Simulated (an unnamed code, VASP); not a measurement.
# Cross-check of HfS2 between VASP and the unnamed code

Wanted: the spread between two codes on one cell, functional and k mesh. The cell is taken from a series of runs on this material, whose earlier steps may have relaxed, scaled, displaced or heated it; both programs get it as it stands.

Main program and level: unnamed code; plane waves, with VASP 6.6.1 beside it; PBE.

## Step 1: The starting structure

The cell holds 3 atoms: 1 Hf and 2 S. Its edges and angles: a = 3.835 Å, b = 3.835 Å, c = 29.504 Å, α = 90.0°, β = 90.0°, γ = 120.0°. Vacuum lies along c.

As a file:

```xyz
3
Lattice="3.8345 0.0000 0.0000 -1.9173 3.3208 0.0000 0.0000 0.0000 29.5040" Properties=species:S:1:pos:R:3
Hf    0.0000    0.0000   10.0000
S     0.0000    2.2139   11.3595
S     1.9173    1.1069    8.6405
```

## Step 2: VASP: zone-centre phonons, PBE

Second derivatives magnify differences that forces hide, and they need a tight electronic threshold.

Lines of VASP's logs that name or quote its potential files are left out.

File INCAR:

```
SYSTEM = HfS2
PREC = Accurate
ENCUT = 500
EDIFF = 1E-08
NELM = 120
ISMEAR = 0
SIGMA = 0.01
LREAL = .FALSE.
ALGO = Normal
GGA = PE
NBANDS = 17
LASPH = .TRUE.
LORBIT = 11
LWAVE = .FALSE.
LCHARG = .FALSE.
ISIF = 2
IBRION = 8
GGA_COMPAT = .FALSE.
EFERMI = MIDGAP
NELMDL = -8
KPAR = 2
```

File POSCAR:

```
HfS2
1.0
    3.8345246925      0.0000000000      0.0000000000
   -1.9172623463      3.3207957952      0.0000000000
    0.0000000000      0.0000000000     29.5040000000
Hf S
1 2
Direct
    0.0000000000      0.0000000000      0.3389370933
    0.3333333333      0.6666666667      0.3850166020
    0.6666666667      0.3333333333      0.2928575846
```

File KPOINTS:

```
Automatic mesh
0
Gamma
9 9 1
0 0 0
```

The projector-augmented-wave data sets are Hf_pv and S (PBE family, release 64).

Command:

```console
mpirun -np 2 vasp_std
```

Numbers of over 12 decimals in the logs are rounded to 6 here.

The program printed:

```text
[banner, memory and clock lines left out]
running    2 mpi-ranks, on    1 nodes
 distrk:  each k-point on    1 cores,    2 groups
 distr:  one band on    1 cores,    1 groups

 POSCAR found type information on POSCAR HfS
 POSCAR found :  2 types and       3 ions
 LDA part: xc-table for (Slater+PW92), standard interpolation
 POSCAR, INCAR and KPOINTS ok, starting setup
 FFT: planning ... GRIDC
 FFT: planning ... GRID_SOFT
 FFT: planning ... GRID
 WAVECAR not read
 entering main loop
       N       E                     dE             d eps       ncg     rms          rms(c)
DAV:   1     0.112077169863E+03    0.11208E+03   -0.87890E+03   504   0.871E+02
DAV:   2    -0.824647191568E+01   -0.12032E+03   -0.11780E+03   568   0.160E+02
DAV:   3    -0.247315372912E+02   -0.16485E+02   -0.16442E+02   555   0.593E+01
DAV:   4    -0.249817968255E+02   -0.25026E+00   -0.24953E+00   607   0.903E+00
DAV:   5    -0.249880892887E+02   -0.62925E-02   -0.62885E-02   574   0.135E+00
DAV:   6    -0.249883363474E+02   -0.24706E-03   -0.24687E-03   599   0.261E-01
DAV:   7    -0.249883494195E+02   -0.13072E-04   -0.13068E-04   614   0.564E-02
DAV:   8    -0.249883499874E+02   -0.56789E-06   -0.56771E-06   599   0.104E-02    0.420E+01
DAV:   9    -0.228547899700E+02    0.21336E+01   -0.62399E+00   476   0.113E+01    0.328E+01
DAV:  10    -0.229547817729E+02   -0.99992E-01   -0.28803E+00   568   0.907E+00    0.677E+00
DAV:  11    -0.227559117323E+02    0.19887E+00   -0.10846E+00   485   0.509E+00    0.213E+00
DAV:  12    -0.227551570041E+02    0.75473E-03   -0.49690E-02   580   0.144E+00    0.110E+00
DAV:  13    -0.227550434154E+02    0.11359E-03   -0.54354E-03   567   0.365E-01    0.349E-01
DAV:  14    -0.227549249302E+02    0.11849E-03   -0.42433E-04   615   0.115E-01    0.118E-01
[...]
DAV:  23    -0.227552856518E+02   -0.55418E-05   -0.16007E-07   507   0.155E-03    0.318E-03
DAV:  24    -0.227552878626E+02   -0.22108E-05   -0.42740E-08   468   0.725E-04    0.705E-04
DAV:  25    -0.227552898260E+02   -0.19634E-05   -0.42418E-08   472   0.573E-04    0.470E-04
DAV:  26    -0.227552906176E+02   -0.79158E-06   -0.11229E-08   474   0.274E-04    0.171E-04
DAV:  27    -0.227552910189E+02   -0.40136E-06   -0.44083E-09   441   0.168E-04    0.675E-05
DAV:  28    -0.227552911148E+02   -0.95837E-07   -0.30858E-10   487   0.747E-05    0.756E-05
DAV:  29    -0.227552911445E+02   -0.29778E-07    0.17842E-10   400   0.398E-05    0.254E-05
DAV:  30    -0.227552911488E+02   -0.42883E-08    0.27225E-10   378   0.178E-05
   1 F= -.22755291E+02 E0= -.22755291E+02  d E =0.000000E+00
 Linear response reoptimize wavefunctions to high precision
DAV:   1    -0.227552911522E+02   -0.33606E-08    0.30759E-10   407   0.132E-05
DAV:   2    -0.227552911523E+02   -0.99135E-10    0.30268E-10   300   0.367E-06
 Linear response DOF=           4
 Linear response progress:
  Degree of freedom:   1/  4
       N       E                     dE             d eps       ncg     rms          rms(c)
RMM:   1    -0.224421307176E+00   -0.22442E+00    0.36275E+00   945   0.120E+01
RMM:   2    -0.227274257794E+00   -0.28530E-02   -0.37687E-02  1318   0.129E+00    0.511E-01
RMM:   3    -0.226692128226E+00    0.58213E-03   -0.17837E-03  1732   0.218E-01    0.213E-01
RMM:   4    -0.226254462281E+00    0.43767E-03   -0.18498E-04  1824   0.796E-02    0.139E-01
RMM:   5    -0.225803117160E+00    0.45135E-03   -0.54271E-05  1696   0.518E-02    0.106E-02
RMM:   6    -0.225778648931E+00    0.24468E-04   -0.53131E-06  1851   0.130E-02    0.669E-03
RMM:   7    -0.225789289420E+00   -0.10640E-04   -0.11141E-06  1846   0.584E-03    0.639E-03
RMM:   8    -0.225782484763E+00    0.68047E-05    0.19630E-06  1875   0.227E-03    0.237E-03
RMM:   9    -0.225781801129E+00    0.68363E-06    0.21605E-06  1975   0.953E-04    0.173E-04
RMM:  10    -0.225781545799E+00    0.25533E-06    0.14569E-06  2066   0.410E-04    0.514E-05
RMM:  11    -0.225781608031E+00   -0.62233E-07    0.86812E-07  2031   0.236E-04    0.570E-05
RMM:  12    -0.225781545030E+00    0.63001E-07    0.53620E-07  2055   0.163E-04    0.314E-05
RMM:  13    -0.225781509555E+00    0.35475E-07    0.29245E-07  1986   0.132E-04    0.195E-05
RMM:  14    -0.225781490480E+00    0.19076E-07    0.12511E-07  2080   0.114E-04    0.647E-06
RMM:  15    -0.225781478378E+00    0.12102E-07    0.79607E-08  2032   0.103E-04    0.497E-06
RMM:  16    -0.225781472825E+00    0.55529E-08    0.85910E-10  1767   0.978E-05    0.518E-06
 first order change of Fermi-energy   0.66752E-03
 force on displaced ion       1 direction 1 :  -2.308   0.000   0.000
 Linear response progress:
  Degree of freedom:   2/  4
       N       E                     dE             d eps       ncg     rms          rms(c)
RMM:   1    -0.275400348580E+00   -0.27540E+00    0.33617E+00   468   0.115E+01
RMM:   2    -0.279425667877E+00   -0.40253E-02   -0.36210E-02   633   0.126E+00    0.392E-01
RMM:   3    -0.278162174095E+00    0.12635E-02   -0.23661E-03   801   0.245E-01    0.169E-01
RMM:   4    -0.277655793050E+00    0.50638E-03   -0.25907E-04   855   0.852E-02    0.127E-01
RMM:   5    -0.277133175851E+00    0.52262E-03   -0.24298E-04   826   0.836E-02    0.207E-02
RMM:   6    -0.277130723526E+00    0.24523E-05   -0.26048E-05   909   0.232E-02    0.151E-02
RMM:   7    -0.277187365430E+00   -0.56642E-04   -0.76887E-06   792   0.137E-02    0.104E-02
RMM:   8    -0.277179228676E+00    0.81368E-05   -0.10693E-06   783   0.563E-03    0.464E-03
RMM:   9    -0.277180158951E+00   -0.93027E-06    0.32499E-07   822   0.332E-03    0.238E-03
RMM:  10    -0.277181910407E+00   -0.17515E-05    0.41127E-06   834   0.145E-03    0.839E-04
RMM:  11    -0.277181525578E+00    0.38483E-06    0.16722E-06   868   0.784E-04    0.713E-04
RMM:  12    -0.277180972839E+00    0.55274E-06   -0.57599E-07   796   0.891E-04    0.354E-04
RMM:  13    -0.277181636655E+00   -0.66382E-06   -0.11968E-06   841   0.478E-04    0.105E-04
RMM:  14    -0.277181611027E+00    0.25628E-07   -0.89765E-07   855   0.324E-04    0.124E-04
[...]
RMM:  23    -0.277181669747E+00   -0.25826E-09   -0.59149E-07   835   0.699E-05    0.526E-07
RMM:  24    -0.277181669543E+00    0.20419E-09   -0.55500E-07   815   0.697E-05    0.393E-07
RMM:  25    -0.277181669858E+00   -0.31495E-09   -0.45520E-07   742   0.695E-05    0.329E-07
RMM:  26    -0.277181670074E+00   -0.21631E-09   -0.48358E-07   768   0.696E-05    0.184E-07
RMM:  27    -0.277181670277E+00   -0.20363E-09   -0.47081E-07   731   0.695E-05    0.131E-07
RMM:  28    -0.277181670511E+00   -0.23370E-09   -0.45946E-07   732   0.695E-05    0.132E-07
RMM:  29    -0.277181670526E+00   -0.14801E-10   -0.43296E-07   721   0.695E-05    0.141E-07
RMM:  30    -0.277181670745E+00   -0.21907E-09   -0.45199E-07   714   0.695E-05    0.152E-07
 first order change of Fermi-energy   0.62229E-03
 force on displaced ion       1 direction 3 :  -0.000   0.000 -13.392
 Linear response progress:
  Degree of freedom:   3/  4
       N       E                     dE             d eps       ncg     rms          rms(c)
RMM:   1    -0.104618857083E+00   -0.10462E+00    0.26168E-02  3495   0.191E+00
RMM:   2    -0.104686599591E+00   -0.67743E-04   -0.32548E-03  2349   0.338E-01    0.441E-01
RMM:   3    -0.105030298116E+00   -0.34370E-03   -0.46429E-04  2398   0.109E-01    0.267E-01
RMM:   4    -0.105722011565E+00   -0.69171E-03   -0.40755E-04  2359   0.971E-02    0.271E-02
RMM:   5    -0.105537777687E+00    0.18423E-03   -0.30568E-05  2482   0.275E-02    0.173E-02
RMM:   6    -0.105519427564E+00    0.18350E-04   -0.32827E-06  2572   0.910E-03    0.840E-03
RMM:   7    -0.105564723378E+00   -0.45296E-04   -0.19150E-06  2276   0.592E-03    0.284E-03
RMM:   8    -0.105556252634E+00    0.84707E-05    0.10292E-08  2550   0.152E-03    0.199E-03
RMM:   9    -0.105555380382E+00    0.87225E-06    0.63792E-08  2664   0.469E-04    0.171E-03
RMM:  10    -0.105549393738E+00    0.59866E-05    0.13966E-08  2327   0.116E-03    0.159E-03
RMM:  11    -0.105548160425E+00    0.12333E-05   -0.18018E-07  2564   0.393E-04    0.329E-04
RMM:  12    -0.105548424096E+00   -0.26367E-06   -0.14997E-07  2692   0.167E-04    0.175E-04
RMM:  13    -0.105548747288E+00   -0.32319E-06    0.24607E-09  2595   0.137E-04    0.337E-05
RMM:  14    -0.105548907008E+00   -0.15972E-06    0.13195E-07  2611   0.123E-04    0.159E-05
RMM:  15    -0.105548884934E+00    0.22074E-07    0.91421E-08  2805   0.105E-04    0.158E-06
RMM:  16    -0.105548889088E+00   -0.41539E-08   -0.21298E-08  2633   0.101E-04    0.118E-06
 first order change of Fermi-energy   0.70162E-04
 force on displaced ion       2 direction 1 :  -4.108   0.001   0.002
 Linear response progress:
  Degree of freedom:   4/  4
       N       E                     dE             d eps       ncg     rms          rms(c)
RMM:   1    -0.139123637545E+00   -0.13912E+00    0.16469E-02  1008   0.184E+00
RMM:   2    -0.137931730955E+00    0.11919E-02   -0.29322E-03   679   0.321E-01    0.443E-01
RMM:   3    -0.137975483154E+00   -0.43752E-04   -0.42695E-04   701   0.945E-02    0.248E-01
RMM:   4    -0.138146521251E+00   -0.17104E-03   -0.18355E-04   736   0.524E-02    0.410E-02
RMM:   5    -0.138089509409E+00    0.57012E-04   -0.11379E-05   725   0.162E-02    0.150E-02
RMM:   6    -0.138037101074E+00    0.52408E-04   -0.28984E-06   676   0.667E-03    0.446E-03
RMM:   7    -0.138040510690E+00   -0.34096E-05   -0.27276E-07   743   0.225E-03    0.221E-03
RMM:   8    -0.138043832695E+00   -0.33220E-05   -0.22617E-07   722   0.144E-03    0.670E-04
RMM:   9    -0.138038050900E+00    0.57818E-05   -0.82293E-08   706   0.735E-04    0.377E-04
RMM:  10    -0.138036711962E+00    0.13389E-05   -0.11122E-07   756   0.731E-04    0.230E-04
RMM:  11    -0.138036487138E+00    0.22482E-06   -0.10341E-07   788   0.428E-04    0.117E-04
RMM:  12    -0.138034767778E+00    0.17194E-05   -0.39351E-08   779   0.397E-04    0.744E-05
RMM:  13    -0.138034615101E+00    0.15268E-06   -0.14146E-07   809   0.262E-04    0.869E-05
RMM:  14    -0.138034491232E+00    0.12387E-06   -0.28213E-07   810   0.158E-04    0.334E-05
[...]
RMM:  19    -0.138034463996E+00   -0.12465E-08    0.29669E-07   786   0.105E-04    0.454E-06
RMM:  20    -0.138034466264E+00   -0.22678E-08    0.29449E-07   771   0.107E-04    0.834E-07
RMM:  21    -0.138034463552E+00    0.27120E-08    0.29879E-07   764   0.102E-04    0.554E-07
RMM:  22    -0.138034464927E+00   -0.13745E-08    0.29631E-07   792   0.102E-04    0.413E-07
RMM:  23    -0.138034464922E+00    0.42439E-11    0.28489E-07   717   0.101E-04    0.167E-07
RMM:  24    -0.138034464944E+00   -0.22061E-10    0.24258E-07   749   0.101E-04    0.241E-07
RMM:  25    -0.138034464708E+00    0.23647E-09    0.28529E-07   688   0.101E-04    0.134E-07
RMM:  26    -0.138034464679E+00    0.29437E-10    0.31582E-07   651   0.101E-04    0.521E-08
 first order change of Fermi-energy  -0.99085E+00
 force on displaced ion       2 direction 3 :   0.000  -0.000  -8.159
 Linear response finished
```

From OUTCAR (step 2):

```text
ion  position               nearest neighbor table
   1  0.000  0.000  0.339-   3 2.60   2 2.60   3 2.60   2 2.60   3 2.60   2 2.60
   2  0.333  0.667  0.385-   1 2.60   1 2.60   1 2.60
   3  0.667  0.333  0.293-   1 2.60   1 2.60   1 2.60

  LATTYP: Found a hexagonal cell.
 ALAT       =     3.8345246925
 C/A-ratio  =     7.6943043443

 Subroutine GETGRP returns: Found 12 space group operations
 (whereof  6 operations were pure point group operations)

The static configuration has the point symmetry C_3v.
 The point group associated with its full space group is D_3d.

 Found     12 irreducible k-points:

   k-points           NKPTS =     12   k-points in BZ     NKDIM =     12   number of bands    NBANDS=     17

   dimension x,y,z NGX =    28 NGY =   28 NGZ =  216
   dimension x,y,z NGXF=    56 NGYF=   56 NGZF=  432

   ENCUT  =  500.0 eV  36.75 Ry    6.06 a.u.   6.99  6.99 53.79*2*pi/ulx,y,z

   NELECT =      22.0000    total number of electrons

 k-points in reciprocal lattice and weights: Automatic mesh
   0.00000000  0.00000000  0.00000000       0.012
   0.11111111  0.00000000  0.00000000       0.074
   0.22222222 -0.00000000  0.00000000       0.074
   0.33333333  0.00000000  0.00000000       0.074
   0.44444444 -0.00000000  0.00000000       0.074
   0.11111111  0.11111111  0.00000000       0.074
   0.22222222  0.11111111  0.00000000       0.148
   0.33333333  0.11111111  0.00000000       0.148
   0.44444444  0.11111111  0.00000000       0.074
   0.22222222  0.22222222  0.00000000       0.074
   0.33333333  0.22222222  0.00000000       0.148
   0.33333333  0.33333333  0.00000000       0.025

 average (electrostatic) potential at core
       1 -47.6096       2 -94.9871       3 -94.9871

  Total       -3.3346026     -3.3346026     -0.1910249      0.0000000      0.0000000     -0.0000000
  in kB      -14.2206700    -14.2206700     -0.8146404      0.0000000      0.0000000     -0.0000000
  external PRESSURE =      -9.7519935 kB  Pullay stress =       0.0000000 kB

  energy-cutoff  :      500.00
  volume of cell :      375.69
      direct lattice vectors                 reciprocal lattice vectors
     3.834524693  0.000000000  0.000000000     0.260788515  0.150566319  0.000000000
    -1.917262346  3.320795795  0.000000000     0.000000000  0.301132639  0.000000000
     0.000000000  0.000000000 29.504000000     0.000000000  0.000000000  0.033893709

 POSITION                                       TOTAL-FORCE (eV/Angst)
 -----------------------------------------------------------------------------------
      0.00000      0.00000     10.00000        -0.000000     -0.000000     -0.000000
     -0.00000      2.21386     11.35953         0.000000     -0.000000     -0.062180
      1.91726      1.10693      8.64047        -0.000000      0.000000      0.062180
 -----------------------------------------------------------------------------------
    total drift:                               -0.000000      0.000000      0.000006

 Eigenvectors and eigenvalues of the dynamical matrix
 ----------------------------------------------------

   1 f  =    8.555836 THz    53.757902 2PiTHz  285.391965 cm-1    35.384078 meV
             X         Y         Z           dx          dy          dz
      0.000000  0.000000 10.000000    -0.000000   -0.000000    0.000000
     -0.000000  2.213864 11.359530    -0.000000   -0.000000   -0.707107
      1.917262  1.106932  8.640470     0.000000    0.000000    0.707107

   2 f  =    8.336911 THz    52.382355 2PiTHz  278.089408 cm-1    34.478677 meV
             X         Y         Z           dx          dy          dz
      0.000000  0.000000 10.000000    -0.000000   -0.000000    0.513651
     -0.000000  2.213864 11.359530    -0.000000   -0.000000   -0.606697
      1.917262  1.106932  8.640470     0.000000    0.000000   -0.606697

   3 f  =    7.334719 THz    46.085396 2PiTHz  244.659879 cm-1    30.333945 meV
             X         Y         Z           dx          dy          dz
      0.000000  0.000000 10.000000    -0.000000   -0.000000   -0.000000
     -0.000000  2.213864 11.359530    -0.251182    0.660990   -0.000000
      1.917262  1.106932  8.640470     0.251182   -0.660990    0.000000

   4 f  =    7.334719 THz    46.085396 2PiTHz  244.659879 cm-1    30.333945 meV
             X         Y         Z           dx          dy          dz
      0.000000  0.000000 10.000000     0.000000    0.000000    0.000000
     -0.000000  2.213864 11.359530     0.660990    0.251182   -0.000000
      1.917262  1.106932  8.640470    -0.660990   -0.251182   -0.000000

   5 f  =    3.461890 THz    21.751699 2PiTHz  115.476236 cm-1    14.317222 meV
             X         Y         Z           dx          dy          dz
      0.000000  0.000000 10.000000     0.182399   -0.480003   -0.000000
     -0.000000  2.213864 11.359530    -0.215532    0.567195   -0.000000
      1.917262  1.106932  8.640470    -0.215532    0.567195   -0.000000

   6 f  =    3.461890 THz    21.751699 2PiTHz  115.476236 cm-1    14.317222 meV
             X         Y         Z           dx          dy          dz
      0.000000  0.000000 10.000000    -0.480003   -0.182399    0.000000
     -0.000000  2.213864 11.359530     0.567195    0.215532    0.000000
      1.917262  1.106932  8.640470     0.567195    0.215532    0.000000

   7 f/i=    0.002580 THz     0.016208 2PiTHz    0.086048 cm-1     0.010669 meV
             X         Y         Z           dx          dy          dz
      0.000000  0.000000 10.000000    -0.853501   -0.088676   -0.000000
     -0.000000  2.213864 11.359530    -0.361148   -0.037522   -0.000000
      1.917262  1.106932  8.640470    -0.361148   -0.037522   -0.000000

   8 f/i=    0.002580 THz     0.016208 2PiTHz    0.086048 cm-1     0.010669 meV
             X         Y         Z           dx          dy          dz
      0.000000  0.000000 10.000000     0.088676   -0.853501    0.000000
     -0.000000  2.213864 11.359530     0.037522   -0.361148    0.000000
      1.917262  1.106932  8.640470     0.037522   -0.361148    0.000000

   9 f/i=    0.004645 THz     0.029187 2PiTHz    0.154950 cm-1     0.019211 meV
             X         Y         Z           dx          dy          dz
      0.000000  0.000000 10.000000    -0.000000    0.000000    0.857999
     -0.000000  2.213864 11.359530    -0.000000    0.000000    0.363206
      1.917262  1.106932  8.640470    -0.000000    0.000000    0.363206

 ELASTIC MODULI CONTR FROM IONIC RELAXATION (kBar)
 Direction    XX          YY          ZZ          XY          YZ          ZX
 --------------------------------------------------------------------------------
 XX         -79.6756    -68.7689   -106.4296      0.0000     25.5372     -0.0000
 YY         -68.7689    -79.6756   -106.4296      0.0000    -25.5372      0.0000
 ZZ        -106.4296   -106.4296   -152.6127      0.0000     -0.0000      0.0000
 XY           0.0000      0.0000      0.0000     -5.4533      0.0000     23.0744
 YZ          25.5372    -25.5372     -0.0000      0.0000   -119.5876      0.0000
 ZX          -0.0000      0.0000      0.0000     23.0744      0.0000    -97.6334
 --------------------------------------------------------------------------------
```

Harder data sets than Hf_pv exist (the GW ones), and pressures, volumes and forces can shift noticeably with them.

(Continued in part 2 of 2.)

[Lines on the potential files, build, host, timing and source positions are cut from VASP's logs without a mark.]

[Logs are printed without paths, hosts, clocks, repeated set-up lines and the standing remarks that a program may print on its own settings, such as how far it seeks lower states.]

[Hosts, paths, dates, database ids (printed as entryN), source tags and the programs' standing remarks are cut or masked in the printed files.]

[VASP runs that did not converge can be left out without a line of their own.]
